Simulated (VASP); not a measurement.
Calculation: PBE GGA, VASP's PBE PAW potentials (set 64) (plane waves; VASP).

The input files of a VASP run:

### INCAR
```
! general
SYSTEM  =  Cl
PREC    =  Accurate
ENCUT   =  300
LREAL   =  .False.
LASPH   =  .True.

! electronic loop
EDIFF   =  1E-6
NELM    =  100
ALGO    =  Normal

! smearing
ISMEAR  =  -1
SIGMA   =  0.01

! functional
GGA     =  PE

! ions
ISIF    =  2

! output
LWAVE   =  .False.
LCHARG  =  .False.
```

KPOINTS:
```
Automatic mesh
0
G
5 5 2
0 0 0
```

**POSCAR**
```
Cl
3.8408330
  0.5832068200  -0.8123237850   0.0000000000
  0.5832068200   0.8123237850   0.0000000000
  0.0000000000   0.0000000000   2.1505751487
Cl
4
Direct
  0.8825970000   0.8836020000   0.8913590000
  0.6192660000   0.6214680000   0.4017870000
  0.3748850000   0.3786860000   0.6078150000
  0.1232530000   0.1162440000   0.0990400000
```

POTCAR, in this order: Cl (PBE.64 set). Program: vasp_std.

The run wrote:

**OUTCAR**
```
 ion  position               nearest neighbor table
   1  0.883  0.884  0.891-   4 2.02
   2  0.619  0.621  0.402-   3 2.02
   3  0.375  0.379  0.608-   2 2.02
   4  0.123  0.116  0.099-   1 2.02
  LATTYP: Found a base centered orthorhombic cell.
 ALAT       =     4.4800000000
 B/A-ratio  =     1.3928571429
 C/A-ratio  =     1.8437500000
 Subroutine PRICEL returns:
 Original cell was already a primitive cell.
 Subroutine GETGRP returns: Found  1 space group operations
The static configuration has the point symmetry C_1 .
The dynamic configuration has the point symmetry C_1 .
 Subroutine INISYM returns: Found  1 space group operations
 Subroutine IBZKPT returns following result:
 Found     26 irreducible k-points:

 Following reciprocal coordinates:
            Coordinates               Weight
  0.000000  0.000000  0.000000      1.000000
  0.200000 -0.000000  0.000000      2.000000
 -0.000000  0.200000  0.000000      2.000000
  0.400000 -0.000000  0.000000      2.000000
 -0.000000  0.400000  0.000000      2.000000
...
```

### OSZICAR
```
       N       E                     dE             d eps       ncg     rms          rms(c)
DAV:   1     0.156952468943E+03    0.15695E+03   -0.92308E+03   936   0.850E+02
DAV:   2     0.199233679054E+01   -0.15496E+03   -0.15260E+03  1368   0.204E+02
DAV:   3    -0.766361983529E+01   -0.96560E+01   -0.96345E+01  1078   0.624E+01
DAV:   4    -0.778251685585E+01   -0.11890E+00   -0.11884E+00  1202   0.813E+00
DAV:   5    -0.778396396506E+01   -0.14471E-02   -0.14470E-02  1064   0.881E-01    0.156E+01
DAV:   6    -0.742399495110E+01    0.35997E+00   -0.25768E-01  1022   0.338E+00    0.103E+01
DAV:   7    -0.731370859146E+01    0.11029E+00   -0.56919E-01  1044   0.488E+00    0.869E-01
DAV:   8    -0.730070885153E+01    0.13000E-01   -0.70078E-02   982   0.186E+00    0.408E-01
DAV:   9    -0.730087996309E+01   -0.17111E-03   -0.17523E-03  1146   0.294E-01    0.846E-02
DAV:  10    -0.730100594418E+01   -0.12598E-03   -0.15977E-04  1178   0.905E-02    0.642E-02
DAV:  11    -0.730101465429E+01   -0.87101E-05   -0.38864E-05  1026   0.411E-02    0.923E-03
DAV:  12    -0.730101687061E+01   -0.22163E-05   -0.51821E-06  1100   0.165E-02    0.427E-03
DAV:  13    -0.730101765926E+01   -0.78865E-06   -0.60015E-07   562   0.605E-03
   1 F= -.73010177E+01 E0= -.73010177E+01  d E =-.205338E-11
```

**OUTCAR**
```
------------------------ aborting loop because EDIFF is reached ----------------------------------------
  FORCE on cell =-STRESS in cart. coord.  units (eV):
  Direction    XX          YY          ZZ          XY          YZ          ZX
  --------------------------------------------------------------------------------------
  Total       -0.2372594      0.5465897     -0.6030724      0.0042588      0.0099188      0.0772916
  in kB       -3.2924669      7.5850656     -8.3688806      0.0590995      0.1376436      1.0725818
  external PRESSURE =      -1.3587606 kB  Pullay stress =       0.0000000 kB
  volume of cell :      115.45
      direct lattice vectors                 reciprocal lattice vectors
     2.240000000 -3.120000000  0.000000000     0.223214286 -0.160256410  0.000000000
     2.240000000  3.120000000  0.000000000     0.223214286  0.160256410  0.000000000
     0.000000000  0.000000000  8.260000000     0.000000000  0.000000000  0.121065375
 POSITION                                       TOTAL-FORCE (eV/Angst)
 -----------------------------------------------------------------------------------
      3.95629      0.00314      7.36263         0.093240     -0.010786      0.132926
      2.77924      0.00687      3.31876        -0.145047     -0.001040      0.117423
      1.68800      0.01186      5.02055         0.142726     -0.002875     -0.167188
      0.53647     -0.02187      0.81807        -0.090920      0.014701     -0.083160
 -----------------------------------------------------------------------------------
    total drift:                               -0.000150      0.000016      0.000014
  FREE ENERGIE OF THE ION-ELECTRON SYSTEM (eV)
  ---------------------------------------------------
  free  energy   TOTEN  =        -7.3010176593 eV

  energy  without entropy=       -7.3010176593  energy(sigma->0) =       -7.30101766
```
(Selected blocks of OUTCAR.)

### OUTCAR
```
 val. band max:       -0.5833006469   @ k =   0.0000   0.0000   0.0000

 cond. band min:       1.8806207101   @ k =   0.0000   0.0000   0.0000


 Fermi energy:        -0.3540038629

 k-point     1 :       0.0000    0.0000    0.0000
  band No.  band energies     occupation
      1     -17.1578      2.00000
      2     -16.9307      2.00000
      3     -13.2526      2.00000
      4     -12.6522      2.00000
      5      -5.9267      2.00000
      6      -4.9989      2.00000
      7      -3.1364      2.00000
      8      -3.0943      2.00000
      9      -2.7426      2.00000
     10      -2.6920      2.00000
     11      -1.2692      2.00000
     12      -0.8468      2.00000
     13      -0.6776      2.00000
     14      -0.5833      2.00000
     15       1.8806      0.00000
     16       2.5563      0.00000
     17       6.3449      0.00000
     18       6.8141      0.00000

 k-point     2 :       0.2000   -0.0000    0.0000
  band No.  band energies     occupation
      1     -17.0909      2.00000
      2     -16.9016      2.00000
      3     -13.1932      2.00000
      4     -12.7109      2.00000
      5      -5.9004      2.00000
      6      -5.1128      2.00000
      7      -3.4644      2.00000
      8      -3.3642      2.00000
      9      -2.9106      2.00000
     10      -2.8622      2.00000
     11      -1.0923      2.00000
     12      -0.8294      2.00000
     13      -0.7579      2.00000
     14      -0.6534      2.00000
     15       1.9500      0.00000
     16       2.4973      0.00000
     17       7.0583      0.00000
     18       7.3712      0.00000

 k-point     3 :      -0.0000    0.2000    0.0000
  band No.  band energies     occupation
      1     -17.0917      2.00000
      2     -16.9022      2.00000
      3     -13.1920      2.00000
      4     -12.7094      2.00000
      5      -5.8983      2.00000
      6      -5.1112      2.00000
      7      -3.4670      2.00000
      8      -3.3621      2.00000
      9      -2.9028      2.00000
...
```

At this cut-off the stress carries a Pulay error, which pulls relaxed volumes low.

The structure is a typed Cl crystal. The cell was not relaxed at this level, atoms are displaced from their ideal sites.
